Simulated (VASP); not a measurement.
# BaZn in VASP: a series of runs, part 2 of 2

VASP 6.6.1.

## (4) Single point, PBEsol (atom 1 (Ba) moved 0.05 Å along y)

Input file INCAR:

```
SYSTEM = BaZn
ALGO = Fast
EDIFF = 1E-7
ENCUT = 520
GGA = PS
ISIF = 2
ISMEAR = 0
LASPH = .True.
LCHARG = .False.
LREAL = .False.
LWAVE = .False.
NBANDS = 18
NELM = 100
PREC = Accurate
SIGMA = 0.05
```

Input file KPOINTS:

```
k-points
0
Gamma
  8 8 6
  0 0 0
```

Input file POSCAR:

```
BaZn
1.0
    3.9850361976      0.0000000000      0.0000000000
    0.0000000000      3.9850361976      0.0000000000
    0.0000000000      0.0000000000      4.0194969442
Ba Zn
1 1
Direct
    0.0000000000      0.0125469375      0.0000000000
    0.5000000000      0.5000000000      0.5000000000
```

Potentials or basis: VASP PAW PBE potentials, release 64 (Ba_sv, Zn).

The run is started by

```sh
cat potpaw_PBE.64/Ba_sv/POTCAR potpaw_PBE.64/Zn/POTCAR > POTCAR
mpirun -np 1 vasp_std > vasp.out
```

OUTCAR:

```text
SYSTEM = BaZn
   EDIFF = 1E-7
   ENCUT = 520
   GGA = PS
   ISIF = 2
   ISMEAR = 0
   LASPH = .True.
   LREAL = .False.
   NELM = 100
   PREC = Accurate

 ion  position               nearest neighbor table
   1  0.000  0.013  0.000-   2 3.43   2 3.43   2 3.43   2 3.43   2 3.49   2 3.49   2 3.49   2 3.49

   2  0.500  0.500  0.500-   1 3.43   1 3.43   1 3.43   1 3.43   1 3.49   1 3.49   1 3.49   1 3.49

  LATTYP: Found a simple tetragonal cell.
 ALAT       =     3.9850361976
 C/A-ratio  =     1.0086475367

  Lattice vectors:

 A1 = (   3.9850361976,   0.0000000000,   0.0000000000)
[... 676 lines left out ...]
      6      -4.7091      2.00000
[... 10 lines left out ...]
     17       8.0592      0.00000
     18       8.5973      0.00000

 [... further k-points ...]
[... 5 lines left out ...]
  --------------------------------------------------------------------------------------
  -------------------------------------------------------------------------------------
  Total        0.1862833      0.1825092      0.1543796      0.0000000      0.0000000      0.0000000
  in kB        4.6757169      4.5809867      3.8749333      0.0000000      0.0000000      0.0000000
  external PRESSURE =       4.3772123 kB  Pullay stress =       0.0000000 kB

 VOLUME and BASIS-vectors are now :
 -----------------------------------------------------------------------------
  energy-cutoff  :      520.00
  volume of cell :       63.83
      direct lattice vectors                 reciprocal lattice vectors
     3.985036198  0.000000000  0.000000000     0.250938749  0.000000000  0.000000000
     0.000000000  3.985036198  0.000000000     0.000000000  0.250938749  0.000000000
     0.000000000  0.000000000  4.019496944     0.000000000  0.000000000  0.248787352

 POSITION                                       TOTAL-FORCE (eV/Angst)
 -----------------------------------------------------------------------------------
      0.00000      0.05000      0.00000         0.000000     -0.090874      0.000000
      1.99252      1.99252      2.00975         0.000000      0.090874      0.000000
 -----------------------------------------------------------------------------------
    total drift:                                0.000000      0.000060     -0.000000

  FREE ENERGIE OF THE ION-ELECTRON SYSTEM (eV)
  ---------------------------------------------------
  free  energy   TOTEN  =        -3.9667665804 eV

  energy  without entropy=       -3.9637992149  energy(sigma->0) =       -3.96528290
```

stdout:

```text
POSCAR found type information on POSCAR BaZn
 POSCAR found :  2 types and       2 ions
 scaLAPACK will be used
[... 18 lines left out ...]
 num prob  num prob WARNING in EDDRMM: call to ZHEGV failed, returncode =   6  3     14
WARNING in EDDRMM: call to ZHEGV failed, returncode =   8  4     12
 num prob  num prob  num prob  num prob  num prob RMM:  15    -0.396676652812E+01   -0.14761E-06   -0.10674E-06  4673   0.427E-03    0.198E-04
 num prob  num prob  num prob  num prob  num prob  num prob  num prob  num prob  num prob  num prob  num prob  num prob  num prob  num prob  num prob  num prob  num prob  num prob  num prob  num prob  num prob  num prob  num prob  num prob  num prob  num prob  num prob  num prob  num prob  num prob  num prob  num prob  num prob  num prob  num prob  num prob  num prob  num prob RMM:  16    -0.396676658036E+01   -0.52242E-07   -0.35520E-07  3639   0.240E-03
```

Run time: 2.5 min. Hardware: 1 thread of Intel Xeon Platinum 8259CL at 2.50GHz (Skylake/Cascade Lake), shared host; peak memory 0.25 GiB.

Results:

- Free energy: -3.9668 eV
- Pressure: 0.4 GPa
- Largest force: 0.091 eV/Å
- Band gap on the k mesh: zero (bands 11 and 12 overlap by 2.23 eV)

Forces on the atoms (eV/Å):
```
Ba   0.000 -0.091  0.000
Zn   0.000  0.091  0.000
```

Caveat: the cell differs from its parent crystal (atom 1 (Ba) moved 0.05 Å along y); the PAW data sets were made with another functional, which shifts forces and pressure a little; spin-orbit coupling is left out, which moves the levels of the heavy elements.

## (5) Relaxation of shape and atoms at fixed volume, PBEsol (30.64 Å³/atom)

This run uses another cell than the first one, of 30.64 Å³/atom.

Input file INCAR:

```
PREC     = Accurate       # precision mode
ENCUT    = 600            # plane-wave cutoff, eV
EDIFF    = 1E-6           # SCF threshold, eV
ISMEAR   = 0              # smearing method
SIGMA    = 0.05           # smearing width, eV
LREAL    = False          # projectors in reciprocal space
LASPH    = True           # aspherical terms in the spheres
NELM     = 100            # most SCF steps
ALGO     = Normal         # electronic algorithm
ISIF     = 4              # what is computed and relaxed
LWAVE    = False          # write WAVECAR
LCHARG   = False          # write CHGCAR
GGA      = PS             # functional
IBRION   = 2              # ionic algorithm
NSW      = 60             # ionic steps
EDIFFG   = -0.01          # ionic threshold
```

Input file KPOINTS:

```
regular mesh
0
Gamma
  8 8 6
```

Input file POSCAR:

```
BaZn
1.0
    3.9311777549      0.0000000000      0.0000000000
    0.0000000000      3.9311777549      0.0000000000
    0.0000000000      0.0000000000      3.9651727586
Ba Zn
1 1
Direct
    0.0000000000      0.0000000000      0.0000000000
    0.5000000000      0.5000000000      0.5000000000
```

The run is started by

```sh
cat potpaw_PBE.64/Ba_sv/POTCAR potpaw_PBE.64/Zn/POTCAR > POTCAR
mpirun -np 1 vasp_std > vasp.out
```

Run time: 35 s. Hardware: 1 thread of Intel Xeon Platinum 8259CL at 2.50GHz (Skylake/Cascade Lake), shared host; peak memory 0.23 GiB.

The run converged. Its results:

| Item | Value |
| --- | --- |
| Free energy | -3.9533 eV |
| Pressure after relaxing | 1.4 GPa |
| Band gap on the k mesh | zero (bands 11 and 12 overlap by 2.45 eV) |

Final structure:
```
Ba Zn
1.0
     3.93118    0.00000    0.00000
     0.00000    3.93118    0.00000
     0.00000    0.00000    3.96517
Ba Zn
1 1
Direct
  0.00000 0.00000 0.00000
  0.50000 0.50000 0.50000
```

Levels at points of the mesh, in eV from the Fermi level:
| k point | band 8 | band 9 | band 10 | band 11 | band 12 | band 13 | band 14 | band 15 |
| --- | --- | --- | --- | --- | --- | --- | --- | --- |
| (0.00, 0.00, 0.00) | -7.00 | -7.00 | -5.56 | 0.42 | 0.43 | 4.13 | 4.24 | 4.24 |
| (0.50, 0.00, 0.00) | -6.99 | -6.97 | -3.15 | -2.00 | 1.06 | 1.61 | 1.73 | 5.67 |
| (0.50, 0.50, 0.00) | -7.04 | -6.93 | -3.91 | 0.98 | 0.98 | 1.06 | 3.37 | 3.37 |
| (0.00, 0.00, 0.50) | -6.98 | -6.97 | -3.19 | -1.99 | 1.04 | 1.72 | 1.72 | 5.72 |
| (0.50, 0.00, 0.50) | -7.04 | -6.92 | -3.95 | 0.95 | 1.01 | 1.03 | 3.44 | 3.48 |
| (0.50, 0.50, 0.50) | -6.92 | -6.92 | -1.73 | -1.48 | -1.47 | -1.47 | 6.53 | 6.62 |

Caveat: the relaxation stopped at its first step, so nothing moved; the PAW data sets were made with another functional, which shifts forces and pressure a little; spin-orbit coupling is left out, which moves the levels of the heavy elements.

## (6) Relaxation of shape and atoms at fixed volume, PBEsol (33.19 Å³/atom)

Input file INCAR:

```
ALGO     = Normal         # electronic algorithm
EDIFF    = 1E-7           # SCF threshold, eV
EDIFFG   = -0.01          # ionic threshold
ENCUT    = 600            # plane-wave cutoff, eV
GGA      = PS             # functional
IBRION   = 2              # ionic algorithm
ISIF     = 4              # what is computed and relaxed
ISMEAR   = 0              # smearing method
LASPH    = T              # aspherical terms in the spheres
LCHARG   = F              # write CHGCAR
LREAL    = F              # projectors in reciprocal space
LWAVE    = F              # write WAVECAR
NELM     = 100            # most SCF steps
NSW      = 60             # ionic steps
PREC     = Accurate       # precision mode
SIGMA    = 0.05           # smearing width, eV
```

Input file KPOINTS:

```
k-points
0
Gamma
  8 8 6
```

Input file POSCAR:

```
BaZn
1.0
    4.0374768982      0.0000000000      0.0000000000
    0.0000000000      4.0374768982      0.0000000000
    0.0000000000      0.0000000000      4.0723911276
Ba Zn
1 1
Direct
    0.0000000000      0.0000000000      0.0000000000
    0.5000000000      0.5000000000      0.5000000000
```

Potentials or basis: VASP PAW PBE potentials, release 64 (Ba_sv, Zn).

The run is started by

```sh
cat potpaw_PBE.64/Ba_sv/POTCAR potpaw_PBE.64/Zn/POTCAR > POTCAR
mpirun -np 1 vasp_std > vasp.out
```

Wall time 95 s (1 thread of Intel Xeon Platinum 8259CL at 2.50GHz (Skylake/Cascade Lake), shared host); peak memory 0.25 GiB.

The run converged. Its results:

```
Free energy               : -3.9676 eV
Energy gained by relaxing : 0.0 meV/atom
Ionic steps               : 3
Pressure after relaxing   : -0.5 GPa
Band gap on the k mesh    : zero (bands 11 and 12 overlap by 2.10 eV)
```

Final structure:
```yaml
crystal:
  lattice:
    - [4.04334, 0.00000, 0.00000]
    - [0.00000, 4.04334, 0.00000]
    - [0.00000, 0.00000, 4.06059]
  atoms:
    - { symbol: Ba, position: [0.00000, 0.00000, 0.00000] }
    - { symbol: Zn, position: [0.50000, 0.50000, 0.50000] }
```

Levels at points of the mesh, in eV from the Fermi level:
```
           k point  band 7  band 8  band 9  band 10  band 11  band 12  band 13  band 14  band 15
(0.00, 0.00, 0.00)   -6.92   -6.92   -6.92    -5.37     0.51     0.52     3.91     3.96     3.96
(0.50, 0.00, 0.00)   -6.91   -6.91   -6.89    -3.23    -1.91     1.11     1.65     1.71     5.33
(0.50, 0.50, 0.00)   -6.95   -6.95   -6.86    -3.74     0.83     0.83     0.99     3.26     3.26
(0.00, 0.00, 0.50)   -6.91   -6.91   -6.89    -3.25    -1.89     1.10     1.69     1.69     5.36
(0.50, 0.00, 0.50)   -6.95   -6.95   -6.85    -3.77     0.82     0.86     0.99     3.30     3.31
(0.50, 0.50, 0.50)   -6.91   -6.86   -6.85    -1.80    -1.26    -1.26    -1.25     5.97     6.03
```

Caveat: the PAW data sets were made with another functional, which shifts forces and pressure a little; spin-orbit coupling is left out, which moves the levels of the heavy elements.

## (7) Summary

| task | cell | cutoff (eV) | gap on the mesh (eV) | pressure (GPa) |
| --- | --- | --- | --- | --- |
| single point | a = 4.037, b = 4.037, c = 4.072 Å, 2 atoms, atomic positions A | 520 | none | -0.5 |
| single point | a = 3.985, b = 3.985, c = 4.020 Å, angles 88.3, 90.0, 90.0°, 2 atoms, atomic positions A | 520 | none | 0.4 |
| single point | a = 3.985, b = 3.985, c = 4.019 Å, 2 atoms, atomic positions B | 520 | none | 0.4 |
| relaxation of shape and atoms at fixed volume | relaxed from a = 3.931, b = 3.931, c = 3.965 Å, 2 atoms, atomic positions A | 600 | none | 1.4 |
| relaxation of shape and atoms at fixed volume | relaxed from a = 4.037, b = 4.037, c = 4.072 Å, 2 atoms, atomic positions A | 600 | none | -0.5 |

Alike in all rows: level PBEsol; potentials or basis VASP PAW PBE potentials, release 64 (Ba_sv, Zn); no spin polarisation; k mesh 8 × 8 × 6; smearing gaussian 0.05 eV.

Caveats: the PAW data sets were made with another functional, which shifts forces and pressure a little; spin-orbit coupling is left out, which moves the levels of the heavy elements; the relaxation stopped at its first step, so nothing moved (at least some runs).

Absolute energies hang on the potentials; compare differences alone.
